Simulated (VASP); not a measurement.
Calculation: PBE GGA, VASP's PBE PAW potentials (set 64) (plane waves; VASP 6.6.1).

VASP ran on this input.

INCAR:
```
LMAXMIX = 4
LCHARG = .FALSE.
ENCUT = 400   # plane-wave cut-off (eV)
EDIFF = 1E-6   # SCF stop (eV)
KGAMMA = .FALSE.
PREC = Accurate
LREAL = .FALSE.
ISMEAR = 1
NELM = 100
SYSTEM = TiSe2
SIGMA = 0.1   # width (eV)
GGA = PE
LWAVE = .FALSE.
LASPH = .TRUE.   # aspherical one-centre terms
ISIF = 2   # forces and stress, cell fixed
ALGO = Normal   # blocked Davidson
KSPACING = 0.4
```

File POSCAR:
```
TiSe2
1
    1.8054000000    -3.1270450000     0.0000000000
    1.8054000000     3.1270450000     0.0000000000
    0.0000000000     0.0000000000     6.1302000000
Ti Se
1 2
Direct
  0.0000000000   0.0000000000   0.0000000000
  0.3333330000   0.6666670000   0.2550000000
  0.6666670000   0.3333330000   0.7450000000
```

POTCAR, in this order: Ti_sv Se (PBE.64 set). Program: vasp_std.

The resulting files:

OSZICAR:
```
       N       E                     dE             d eps       ncg     rms          rms(c)
DAV:   1     0.172398775812E+03    0.17240E+03   -0.10085E+04  1056   0.120E+03
DAV:   2    -0.372248772507E+01   -0.17612E+03   -0.17456E+03  1184   0.323E+02
DAV:   3    -0.210867109351E+02   -0.17364E+02   -0.16804E+02  1616   0.932E+01
DAV:   4    -0.215622091465E+02   -0.47550E+00   -0.47529E+00  1368   0.157E+01
DAV:   5    -0.215817267775E+02   -0.19518E-01   -0.19517E-01  1600   0.261E+00    0.121E+01
DAV:   6    -0.202479943939E+02    0.13337E+01   -0.55361E+01  1480   0.495E+01    0.134E+01
DAV:   7    -0.186078574753E+02    0.16401E+01   -0.42370E+01  1520   0.396E+01    0.528E+00
DAV:   8    -0.182000978660E+02    0.40776E+00   -0.50757E+00  1320   0.158E+01    0.216E+00
DAV:   9    -0.181557739669E+02    0.44324E-01   -0.32397E-01  1296   0.411E+00    0.689E-01
DAV:  10    -0.181550956804E+02    0.67829E-03   -0.61521E-02  1472   0.172E+00    0.306E-01
DAV:  11    -0.181562381904E+02   -0.11425E-02   -0.41407E-02  1504   0.120E+00    0.319E-01
DAV:  12    -0.181544050445E+02    0.18331E-02   -0.10500E-02  1528   0.620E-01    0.499E-02
DAV:  13    -0.181544151439E+02   -0.10099E-04   -0.87561E-05  1096   0.757E-02    0.362E-02
DAV:  14    -0.181543926836E+02    0.22460E-04   -0.15323E-04  1640   0.644E-02    0.551E-03
DAV:  15    -0.181543932543E+02   -0.57069E-06   -0.36825E-06  1072   0.134E-02
   1 F= -.18154393E+02 E0= -.18154626E+02  d E =0.698079E-03
```

OUTCAR:
```
------------------------ aborting loop because EDIFF is reached ----------------------------------------
  FORCE on cell =-STRESS in cart. coord.  units (eV):
  Direction    XX          YY          ZZ          XY          YZ          ZX
  --------------------------------------------------------------------------------------
  Total       -1.4607662     -1.4607666     -1.2700089     -0.0000000      0.0000000      0.0000000
  in kB      -33.8126404    -33.8126506    -29.3971449     -0.0000000      0.0000000      0.0000000
  external PRESSURE =     -32.3408120 kB  Pullay stress =       0.0000000 kB
  volume of cell :       69.22
      direct lattice vectors                 reciprocal lattice vectors
     1.805400000 -3.127045000  0.000000000     0.276946937 -0.159895364  0.000000000
     1.805400000  3.127045000  0.000000000     0.276946937  0.159895364  0.000000000
     0.000000000  0.000000000  6.130200000     0.000000000  0.000000000  0.163126815
  FREE ENERGIE OF THE ION-ELECTRON SYSTEM (eV)
  ---------------------------------------------------
  free  energy   TOTEN  =       -18.1543932543 eV

  energy  without entropy=      -18.1550913331  energy(sigma->0) =      -18.15462595
```
(Selected blocks of OUTCAR.)

The compound is TiSe2 in the 1T layered structure. The cell was not relaxed at this level. The run is one of a series of settings (KGAMMA = .FALSE., KSPACING = 0.4, KPOINTS file removed against the base run), some of them coarse on purpose.
